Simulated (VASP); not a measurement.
All values below come from LDA (Ceperley-Alder, Perdew-Zunger), VASP's LDA PAW potentials (set 64) (plane waves; VASP).

VASP ran on this input.

**INCAR**
```
NSW  =  40
LREAL  =  .FALSE.   # projection in real space or not
ISIF  =  3   # ions, shape and volume
ISMEAR  =  0   # Gaussian
SYSTEM  =  Li2Se
ENCUT  =  620   # plane-wave cut-off (eV)
LMAXMIX  =  4
PREC  =  Accurate
NELM  =  100   # most electronic steps
ALGO  =  Normal   # blocked Davidson
SIGMA  =  0.05   # width (eV)
EDIFF  =  1E-6   # SCF stop (eV)
IBRION  =  2   # conjugate gradients
LCHARG  =  .FALSE.
LASPH  =  .TRUE.   # aspherical one-centre terms
LWAVE  =  .FALSE.
EDIFFG  =  -0.02
```

File POSCAR:
```
Li2Se
1
    0.0000000000     2.9283898037     2.9283898037
    2.9283898037     0.0000000000     2.9283898037
    2.9283898037     2.9283898037     0.0000000000
Li Se
2 1
Direct
  0.2500000000   0.2500000000   0.2500000000
  0.7500000000   0.7500000000   0.7500000000
  0.0000000000   0.0000000000   0.0000000000
```

### KPOINTS
```
Automatic mesh
0
Gamma
7 7 7
0 0 0
```

POTCAR, in this order: Li_sv Se (LDA.64 set). Program: vasp_std.

Output

OUTCAR:
```
 ion  position               nearest neighbor table
   1  0.250  0.250  0.250-   3 2.54   3 2.54   3 2.54   3 2.54
   2  0.750  0.750  0.750-   3 2.54   3 2.54   3 2.54   3 2.54
   3  0.000  0.000  0.000-   2 2.54   2 2.54   2 2.54   1 2.54   2 2.54   1 2.54   1 2.54   1 2.54
  LATTYP: Found a face centered cubic cell.
 ALAT       =     5.8567796074
 Subroutine PRICEL returns:
 Original cell was already a primitive cell.
 Subroutine GETGRP returns: Found 48 space group operations
The static configuration has the point symmetry O_h .
The dynamic configuration has the point symmetry O_h .
 Subroutine INISYM returns: Found 48 space group operations
 Subroutine IBZKPT returns following result:
 Found     20 irreducible k-points:

 Following reciprocal coordinates:
            Coordinates               Weight
  0.000000  0.000000  0.000000      1.000000
  0.142857  0.000000  0.000000      8.000000
  0.285714  0.000000  0.000000      8.000000
  0.428571  0.000000  0.000000      8.000000
  0.142857  0.142857  0.000000      6.000000
  0.285714  0.142857  0.000000     24.000000
  0.428571  0.142857  0.000000     24.000000
 -0.428571  0.142857  0.000000     24.000000
...
```

**OSZICAR**
```
       N       E                     dE             d eps       ncg     rms          rms(c)
DAV:   1     0.390569293965E+02    0.39057E+02   -0.61503E+03   400   0.132E+03
DAV:   2    -0.730646682795E+01   -0.46363E+02   -0.44299E+02   518   0.207E+02
DAV:   3    -0.121911336637E+02   -0.48847E+01   -0.48688E+01   724   0.549E+01
DAV:   4    -0.124052184351E+02   -0.21408E+00   -0.21391E+00   580   0.115E+01
DAV:   5    -0.124087580818E+02   -0.35396E-02   -0.35394E-02   592   0.143E+00    0.285E+00
DAV:   6    -0.122125656543E+02    0.19619E+00   -0.32388E-01   444   0.244E+00    0.176E+00
DAV:   7    -0.121801273056E+02    0.32438E-01   -0.14332E-01   560   0.172E+00    0.720E-01
DAV:   8    -0.121794013926E+02    0.72591E-03   -0.12622E-02   490   0.834E-01    0.200E-01
DAV:   9    -0.121792701703E+02    0.13122E-03   -0.86792E-04   546   0.163E-01    0.110E-01
DAV:  10    -0.121793251352E+02   -0.54965E-04   -0.68770E-05   450   0.666E-02    0.367E-02
DAV:  11    -0.121793248654E+02    0.26981E-06   -0.63127E-06   530   0.229E-02
   1 F= -.12179325E+02 E0= -.12179325E+02  d E =-.121793E+02
       N       E                     dE             d eps       ncg     rms          rms(c)
DAV:   1    -0.121796945583E+02   -0.36942E-03   -0.51094E-03   414   0.543E-01    0.962E-02
DAV:   2    -0.121794942657E+02    0.20029E-03   -0.78541E-04   488   0.217E-01    0.541E-02
DAV:   3    -0.121794457214E+02    0.48544E-04   -0.15170E-04   432   0.736E-02    0.244E-02
DAV:   4    -0.121794419491E+02    0.37723E-05   -0.84880E-06   680   0.207E-02    0.840E-03
DAV:   5    -0.121794416282E+02    0.32095E-06   -0.12594E-06   346   0.854E-03
   2 F= -.12179442E+02 E0= -.12179442E+02  d E =-.116763E-03
```

### OUTCAR
```
------------------------ aborting loop because EDIFF is reached ----------------------------------------
  FORCE on cell =-STRESS in cart. coord.  units (eV):
  Direction    XX          YY          ZZ          XY          YZ          ZX
  --------------------------------------------------------------------------------------
  Total       -0.0205971     -0.0205971     -0.0205971      0.0000000      0.0000000      0.0000000
  in kB       -0.6589666     -0.6589666     -0.6589666      0.0000000      0.0000000      0.0000000
  external PRESSURE =      -0.6589666 kB  Pullay stress =       0.0000000 kB
  volume of cell :       50.08
      direct lattice vectors                 reciprocal lattice vectors
     0.000000000  2.925553012  2.925553012    -0.170907858  0.170907858  0.170907858
     2.925553012 -0.000000000  2.925553012     0.170907858 -0.170907858  0.170907858
     2.925553012  2.925553012  0.000000000     0.170907858  0.170907858 -0.170907858
 POSITION                                       TOTAL-FORCE (eV/Angst)
 -----------------------------------------------------------------------------------
      1.46278      1.46278      1.46278        -0.000000     -0.000000      0.000000
      4.38833      4.38833      4.38833         0.000000      0.000000     -0.000000
      0.00000      2.92555      2.92555         0.000000     -0.000000     -0.000000
 -----------------------------------------------------------------------------------
    total drift:                               -0.000000     -0.000000      0.000000
  FREE ENERGIE OF THE ION-ELECTRON SYSTEM (eV)
  ---------------------------------------------------
  free  energy   TOTEN  =       -12.1794416282 eV

  energy  without entropy=      -12.1794416282  energy(sigma->0) =      -12.17944163

 reached required accuracy - stopping structural energy minimisation
```
(Selected blocks of OUTCAR.)

**CONTCAR**
```
Li2Se
   1.00000000000000
     0.0000000000000000    2.9255530122161288    2.9255530122161288
     2.9255530122161288   -0.0000000000000000    2.9255530122161288
     2.9255530122161288    2.9255530122161288    0.0000000000000000
  Li              Se
     2     1
Direct
     0.2500000000000000    0.2500000000000000    0.2500000000000000
     0.7500000000000000    0.7500000000000000    0.7500000000000000
     1.0000000000000000    0.0000000000000000    0.0000000000000000
```

**OUTCAR**
```
 val. band max:        1.4496730292   @ k =   0.0000   0.0000   0.0000

 cond. band min:       4.3331724832   @ k =   0.4286   0.4286   0.0000


 Fermi energy:         1.7822198961

 k-point     1 :       0.0000    0.0000    0.0000
  band No.  band energies     occupation
      1     -42.1686      2.00000
      2     -42.1316      2.00000
      3     -10.1820      2.00000
      4       1.4497      2.00000
      5       1.4497      2.00000
      6       1.4497      2.00000
      7       4.9986      0.00000
      8       6.9463      0.00000
      9       6.9463      0.00000
     10       6.9463      0.00000

 k-point     2 :       0.1429    0.0000    0.0000
  band No.  band energies     occupation
      1     -42.1665      2.00000
      2     -42.1332      2.00000
      3     -10.1111      2.00000
      4       0.5507      2.00000
      5       1.3128      2.00000
      6       1.3128      2.00000
      7       5.5928      0.00000
      8       7.2583      0.00000
      9       7.2583      0.00000
     10       7.5320      0.00000

 k-point     3 :       0.2857    0.0000    0.0000
  band No.  band energies     occupation
      1     -42.1610      2.00000
      2     -42.1380      2.00000
      3      -9.9396      2.00000
      4      -0.8071      2.00000
      5       1.0502      2.00000
      6       1.0502      2.00000
      7       6.2673      0.00000
      8       7.5334      0.00000
      9       7.5334      0.00000
     10       8.7422      0.00000

 k-point     4 :       0.4286    0.0000    0.0000
  band No.  band energies     occupation
      1     -42.1533      2.00000
      2     -42.1451      2.00000
      3      -9.7875      2.00000
      4      -1.6454      2.00000
      5       0.8719      2.00000
      6       0.8719      2.00000
      7       6.6891      0.00000
      8       7.3419      0.00000
      9       7.3419      0.00000
     10       9.4581      0.00000

 k-point     5 :       0.1429    0.1429    0.0000
...
```

The compound is Li2Se in the antifluorite structure. This run relaxes it. Symmetry was kept, so distortions that lower it aren't found.
